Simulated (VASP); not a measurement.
These are PBE GGA, VASP's PBE PAW potentials (set 64) (plane waves; VASP) values and carry that method's errors.

VASP input:

**INCAR**
```
SYSTEM  =  TlBr
PREC  =  Accurate; ENCUT  =  480; LREAL  =  F
LASPH  =  T
EDIFF  =  1E-6; NELM  =  100; ALGO  =  Normal
LMAXMIX  =  4
ISMEAR  =  0; SIGMA  =  0.05
GGA  =  PE
IBRION  =  2; NSW  =  60; ISIF  =  3
EDIFFG  =  -0.01
LWAVE  =  F; LCHARG  =  F
```

### POSCAR
```
TlBr
1
    3.9999100000     0.0000000000     0.0000000000
    0.0000000000     3.9999100000     0.0000000000
    0.0000000000     0.0000000000     3.9999100000
Tl Br
1 1
Direct
  0.0000000000   0.0000000000   0.0000000000
  0.5000000000   0.5000000000   0.5000000000
```

KPOINTS:
```
Automatic mesh
0
Gamma
6 6 6
0 0 0
```

POTCAR, in this order: Tl_d Br (PBE.64 set). Program: vasp_std.

Energy and stress use the plane-wave basis of the starting cell. Unless said otherwise, spin-orbit coupling is left out, though it shifts the bands of the heavy elements here.

Question: Predict the energy per atom (σ→0), volume per atom, band gap (on the k-mesh).

Answer: 
- energy per atom (σ→0) = -2.772 eV/atom
- band gap (on the k-mesh) = 1.99 eV
- volume per atom = 33.17 Å³/atom

### OSZICAR
```
...
       N       E                     dE             d eps       ncg     rms          rms(c)
DAV:   1    -0.557019440052E+01   -0.26153E-01   -0.49193E-01   560   0.587E+00    0.919E-01
DAV:   2    -0.554830516020E+01    0.21889E-01   -0.43177E-02   560   0.161E+00    0.294E-01
DAV:   3    -0.554498131090E+01    0.33238E-02   -0.12142E-02   560   0.872E-01    0.218E-01
DAV:   4    -0.554489051317E+01    0.90798E-04   -0.27679E-04   566   0.123E-01    0.220E-02
DAV:   5    -0.554488205666E+01    0.84565E-05   -0.77857E-05   590   0.670E-02    0.999E-03
DAV:   6    -0.554488132318E+01    0.73348E-06   -0.42921E-06   560   0.171E-02
   3 F= -.55448813E+01 E0= -.55448813E+01  d E =-.633857E-02
```

The structure comes from a computed database's TlBr entry (Pm-3m); how it stands against other phases isn't given here. This run relaxes it. Symmetry was kept, so distortions that lower it aren't found.
